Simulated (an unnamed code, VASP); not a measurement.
# HfS2 in two plane-wave programs, part 2 of 2

One calculation is typed for both programs; each brings its own data sets. How far apart do they land? Of the first pair: The cell is taken from a series of runs on this material, whose earlier steps may have relaxed, scaled, displaced or heated it; both programs get it as it stands.

VASP 6.6.1 and the unnamed code.

So far: Set-up; the unnamed code: relaxation of cell and atoms, PBE with D3(BJ); VASP: relaxation of cell and atoms, PBE with D3(BJ); Side by side.

## 5. The unnamed code: relaxation, PBE with D3(BJ)

Level of this step: the unnamed code beside VASP: Kohn-Sham DFT, plane waves, PBE with D3(BJ) (unnamed code).

This run makes the geometry at which the two programs are then compared.

The structure compared here is the end of the unnamed-code relaxation.

input.yaml

```yaml
crystal:
  lattice:
    - [3.606433362, 0.0, 0.0]
    - [-1.803216681, 3.1232629085, 0.0]
    - [0.0, 0.0, 5.7667282926]
  atoms:
    - { symbol: Hf, position: [0.0, 0.0, 0.0] }
    - { symbol: S, position: [0.6666666667, 0.3333333333, 0.7475164435] }
    - { symbol: S, position: [0.3333333333, 0.6666666667, 0.2524835565] }
kpoints:
  mp_grid: { grid: [9, 9, 5] }
scf:
  occupations: { method: fermi_dirac, width: 0.02 }
hamiltonian:
  xc: pbe
  pseudopotentials: { kind: paw, paw: { folder: soft_1 } }
  dispersion: d3bj
basis:
  ecutwfc: 600
output:
  forces: true
  stress: true
relax:
  f_tol: 0.005
  max_steps: 70
  cell: { stress_tol: 0.02, p_target: -1 }
```

On the command line:

```bash
> dft run input.yaml --threads 4 --pin off --max-ram 10240MiB --backend cpu --events-out ev --progress --plain --runs-dir out
```

Numbers of over 12 decimals in the logs are rounded to 6 here.

Output:

```text
[...]
Crystal: 3 atoms, lattice volume = 64.956 Å³
Basis set: ecut = 600 eV, 2177 PW (Γ), exchange–correlation on 60×60×96 points (8 copies of the dense FFT grid, shifted against one another)
Bands: 23, of which v1, the nominal top of the filled ones, is band 19 counted from 1 (18 counted from 0)
Symmetry: 12 space group operations
[...]
k-points: 50 of 405
[...]
P = ⅓ Tr σ = -0.9877 GPa (-9.877 kbar)
--- Relaxed structure (5 steps of the walk, 5 accepted, 1 SCFs on fresh bases) ---
[...]
cell:  # Å, volume = 67.4781 Å³
    - [3.624706, 0, 1.5467356751540242e-17]
    - [-1.812353, 3.139088, -7.733678375770123e-18]
    - [2.473248077487317e-17, 0, 5.930435]
  atoms:
    - { symbol: Hf, position: [0, 0, 0.0] }
    - { symbol: S, position: [0.666667, 0.333333, 0.755055] }
    - { symbol: S, position: [0.333333, 0.666667, 0.244945] }
[key lines of the parts left out:]
SCF converged after 7 iterations
Free energy (F): -17532.000374 eV
Fermi energy:    8.886191 eV
```

Together with a second run for the bands (not shown), it took 15 s on 4 threads of Arm Neoverse V1, shared host.

## 6. VASP: single point, PBE with D3(BJ), pair 2

The same cell, functional, mesh and smearing now go to VASP, with its own data sets.

INCAR

```
SYSTEM = HfS2
PREC = Accurate
ENCUT = 500
EDIFF = 1E-06
NELM = 120
ISMEAR = -1
SIGMA = 0.02
LREAL = .FALSE.
ALGO = Normal
GGA = PE
IVDW = 12
NBANDS = 17
LASPH = .TRUE.
LORBIT = 11
LWAVE = .FALSE.
LCHARG = .FALSE.
ISIF = 2
GGA_COMPAT = .FALSE.
EFERMI = MIDGAP
KPAR = 2
```

POSCAR

```
HfS2
1.0
    3.6247061497      0.0000000000      0.0000000000
   -1.8123530749      3.1390876069      0.0000000000
    0.0000000000      0.0000000000      5.9304347058
Hf S
1 2
Direct
    0.0000000000      0.0000000000      0.0000000000
    0.6666666667      0.3333333333      0.7550551057
    0.3333333333      0.6666666667      0.2449448943
```

KPOINTS

```
Automatic mesh
0
Gamma
9 9 5
0 0 0
```

PAW data sets: Hf_pv and S (PBE family, release 64).

On the command line:

```bash
> mpirun -np 2 vasp_std
```

Output:

```text
[... set-up lines as in an earlier step ...]
 entering main loop
       N       E                     dE             d eps       ncg     rms          rms(c)
DAV:   1     0.907834391889E+02    0.90783E+02   -0.10643E+04  1708   0.111E+03
DAV:   2    -0.194844830991E+02   -0.11027E+03   -0.10779E+03  2282   0.238E+02
DAV:   3    -0.246485948234E+02   -0.51641E+01   -0.51520E+01  2286   0.458E+01
DAV:   4    -0.247101261091E+02   -0.61531E-01   -0.61500E-01  2416   0.579E+00
[...]
DAV:  12    -0.228968878663E+02    0.50417E-05   -0.33835E-05  2097   0.313E-02    0.259E-02
DAV:  13    -0.228968902186E+02   -0.23524E-05   -0.58668E-06  2219   0.142E-02    0.715E-03
DAV:  14    -0.228968904382E+02   -0.21957E-06   -0.62424E-07  1585   0.509E-03
   1 F= -.23875955E+02 E0= -.23875955E+02  d E =-.642992E-13
```

OUTCAR, selected parts (step 6):

```text
 Edisp (eV)   -0.97906

  Total      -0.67625    -0.67625    -0.62373     0.00000    -0.00000    -0.00000
  in kB     -16.05657   -16.05657   -14.80961     0.00000    -0.00000    -0.00000
  external pressure =      -15.64 kB  Pullay stress =        0.00 kB

 POSITION                                       TOTAL-FORCE (eV/Angst)
 -----------------------------------------------------------------------------------
      0.00000      0.00000      0.00000        -0.000000      0.000000      0.000000
      1.81235      1.04636      4.47781         0.000000      0.000000      0.065769
     -0.00000      2.09273      1.45263         0.000000     -0.000000     -0.065769
 -----------------------------------------------------------------------------------
    total drift:                               -0.000000      0.000000      0.000000

  FREE ENERGIE OF THE ION-ELECTRON SYSTEM (eV)
  ---------------------------------------------------
  free  energy   TOTEN  =       -23.8759545413 eV

  energy  without entropy=      -23.8759545413  energy(sigma->0) =      -23.87595454

[... 1 part as in an earlier step ...]

[... 2 further parts left out ...]
[key lines of the parts left out:]
E-fermi :   3.7502
```

The run ends at a pressure of -1.56 GPa, with forces up to 0.066 eV/Å.

## 7. Side by side

What differs besides the data sets and the points named for the pairs above, as far as they apply: the data sets hold 38 valence electrons in the unnamed code (on its PAW soft_1 files) and 22 in VASP; the unnamed code's pressure holds a Pulay correction, VASP's none. Total energies have different zeros and are not compared.

Compared:

```tsv
quantity	unnamed code	VASP	difference
pressure (GPa)	-0.99	-1.56	+0.58
gap on the k mesh (eV)	1.065	1.084	-0.019
```

Forces (eV/Å; atoms numbered as in POSCAR):

```tsv
atom	unnamed code x, y, z	VASP x, y, z
Hf1	0.000, 0.000, 0.000	0.000, 0.000, 0.000
S2	0.000, 0.000, -0.001	0.000, 0.000, 0.066
S3	0.000, 0.000, 0.001	0.000, 0.000, -0.066
```

The forces differ by 31 meV/Å r.m.s., where the r.m.s. force is 0.000 eV/Å in the unnamed code and 0.031 eV/Å in VASP: the atoms lie near their places of rest in the unnamed code, so a percentage would say little (all taken over all components). A gap on the mesh is an upper bound, since the band edges may lie between its points; neither run holds spin-orbit coupling, which can move the band edges of a compound of Hf.

## 8. The unnamed code: relaxation, PBE with D3(BJ)

This run makes the geometry at which the two programs are then compared. The cell compared in this pair holds 56.54 Å³, against 67.48 Å³ for the pair before.

The structure compared here is the end of the unnamed-code relaxation.

input.yaml, as its differences from that of step 5:

```diff
@@ -25,2 +25,2 @@
   max_steps: 70
-  cell: { stress_tol: 0.02, p_target: -1 }
+  cell: { stress_tol: 0.02, p_target: 8 }
```

On the command line:

```bash
> dft run input.yaml --threads 4 --pin off --max-ram 10240MiB --backend cpu --events-out ev --progress --plain --runs-dir out
```

Output:

```text
[...]
Crystal: 3 atoms, lattice volume = 64.956 Å³
Basis set: ecut = 600 eV, 2177 PW (Γ), exchange–correlation on 60×60×96 points (8 copies of the dense FFT grid, shifted against one another)
Bands: 23, of which v1, the nominal top of the filled ones, is band 19 counted from 1 (18 counted from 0)
Symmetry: 12 space group operations
[...]
k-points: 50 of 405
[...]
P = ⅓ Tr σ = 8.0089 GPa (80.089 kbar)
--- Relaxed structure (5 steps of the walk, 5 accepted, 1 SCFs on fresh bases) ---
[...]
cell:  # Å, volume = 56.5409 Å³
    - [3.493328, 0, -4.7910479396985626e-17]
    - [-1.746664, 3.025311, 2.3955239698492813e-17]
    - [-7.66094058367734e-17, 0, 5.349997]
  atoms:
    - { symbol: Hf, position: [0, 0, 0] }
    - { symbol: S, position: [0.666667, 0.333333, 0.724164] }
    - { symbol: S, position: [0.333333, 0.666667, 0.275836] }
[key lines of the parts left out:]
SCF converged after 7 iterations
Free energy (F): -17531.835478 eV
Fermi energy:    11.841879 eV
```

Together with a second run for the bands (not shown), it took 14 s on 4 threads of Arm Neoverse V1, shared host.

## 9. VASP: single point, PBE with D3(BJ), pair 3

The same cell, functional, mesh and smearing now go to VASP, with its own data sets.

INCAR is that of step 6.

POSCAR

```
HfS2
1.0
    3.4933276730      0.0000000000      0.0000000000
   -1.7466638365      3.0253105086      0.0000000000
    0.0000000000      0.0000000000      5.3499967218
Hf S
1 2
Direct
    0.0000000000      0.0000000000      0.0000000000
    0.6666666667      0.3333333333      0.7241641565
    0.3333333333      0.6666666667      0.2758358435
```

KPOINTS is that of step 6.

On the command line:

```bash
> mpirun -np 2 vasp_std
```

Output:

```text
[... set-up lines as in an earlier step ...]
 entering main loop
       N       E                     dE             d eps       ncg     rms          rms(c)
DAV:   1     0.877698888101E+02    0.87770E+02   -0.10958E+04  1708   0.114E+03
DAV:   2    -0.195722520987E+02   -0.10734E+03   -0.10506E+03  2238   0.242E+02
DAV:   3    -0.240055347379E+02   -0.44333E+01   -0.44194E+01  2219   0.431E+01
DAV:   4    -0.240504527597E+02   -0.44918E-01   -0.44895E-01  2380   0.507E+00
[...]
DAV:  12    -0.225325828903E+02    0.40208E-04   -0.13347E-04  1931   0.672E-02    0.494E-02
DAV:  13    -0.225325836894E+02   -0.79911E-06   -0.10298E-05  2288   0.195E-02    0.112E-02
DAV:  14    -0.225325836998E+02   -0.10393E-07   -0.54715E-07  1164   0.495E-03
   1 F= -.23722950E+02 E0= -.23722930E+02  d E =-.405958E-04
```

From OUTCAR (step 9):

```text
 Edisp (eV)   -1.19037

  Total       2.61878     2.61878     2.62155     0.00000     0.00000     0.00000
  in kB      74.20725    74.20725    74.28579     0.00000     0.00000     0.00000
  external pressure =       74.23 kB  Pullay stress =        0.00 kB

 POSITION                                       TOTAL-FORCE (eV/Angst)
 -----------------------------------------------------------------------------------
      0.00000      0.00000      0.00000         0.000000      0.000000     -0.000000
      1.74666      1.00844      3.87428         0.000000     -0.000000      0.067953
     -0.00000      2.01687      1.47572        -0.000000      0.000000     -0.067953
 -----------------------------------------------------------------------------------
    total drift:                               -0.000000     -0.000000      0.000000

  FREE ENERGIE OF THE ION-ELECTRON SYSTEM (eV)
  ---------------------------------------------------
  free  energy   TOTEN  =       -23.7229500020 eV

  energy  without entropy=      -23.7229094062  energy(sigma->0) =      -23.72292970

[... 1 part as in an earlier step ...]

[... 2 further parts left out ...]
[key lines of the parts left out:]
E-fermi :   5.7125
```

The run ends at a pressure of 7.42 GPa, with forces up to 0.068 eV/Å.

## 10. Side by side

What differs besides the data sets and the points named for the pairs above, as far as they apply: the data sets hold 38 valence electrons in the unnamed code (on its PAW soft_1 files) and 22 in VASP. Total energies have different zeros and are not compared.

The two programs side by side:

```tsv
quantity	unnamed code	VASP	difference
pressure (GPa)	8.01	7.42	+0.59
gap on the k mesh (eV)	0.125	0.164	-0.039
```

Forces (eV/Å; atoms numbered as in POSCAR):

```tsv
atom	unnamed code x, y, z	VASP x, y, z
Hf1	0.000, 0.000, 0.000	0.000, 0.000, 0.000
S2	0.000, 0.000, -0.001	0.000, 0.000, 0.068
S3	0.000, 0.000, 0.001	0.000, 0.000, -0.068
```

The forces differ by 32 meV/Å r.m.s., where the r.m.s. force is 0.000 eV/Å in the unnamed code and 0.032 eV/Å in VASP: the atoms lie near their places of rest in the unnamed code, so a percentage would say little (all taken over all components). A gap on the mesh is an upper bound, since the band edges may lie between its points; neither run holds spin-orbit coupling, which can move the band edges of a compound of Hf.

## 11. What came out

```yaml
difference_in_volume_relaxation_of_cell_and_atoms_pbe_with_d3_bj: 0.51 %
r_m_s_force_difference_single_point_pbe_with_d3_bj_pair_2: 31 meV/Å
difference_in_pressure_single_point_pbe_with_d3_bj_pair_2: 0.58 GPa
r_m_s_force_difference_single_point_pbe_with_d3_bj_pair_3: 32 meV/Å
difference_in_pressure_single_point_pbe_with_d3_bj_pair_3: 0.59 GPa
```

**Reading.** The r.m.s. force difference is 32 meV/Å (single point, PBE with D3(BJ), pair 3), beyond the 12 meV/Å picked in this series as the mark of a large difference. The data sets hold unlike numbers of valence electrons (38 in the unnamed code and 22 in VASP), so part of the differences may come from the potentials. What causes the difference of the single point, PBE with D3(BJ), pair 2 pair stays open here. What causes the difference of the single point, PBE with D3(BJ), pair 3 pair stays open here. 4 further pairs of this series are not shown here. Such differences can come from data sets, numerical settings and the points named under the comparisons, not from the functional's error against experiment.

[Lines on the potential files, build, host, timing and source positions are cut from VASP's logs without a mark.]

[Logs are printed without paths, hosts, clocks, repeated set-up lines and the standing remarks that a program may print on its own settings, such as how far it seeks lower states.]

[Hosts, paths, dates, database ids (printed as entryN), source tags and the programs' standing remarks are cut or masked in the printed files.]

[VASP runs that did not converge can be left out without a line of their own.]
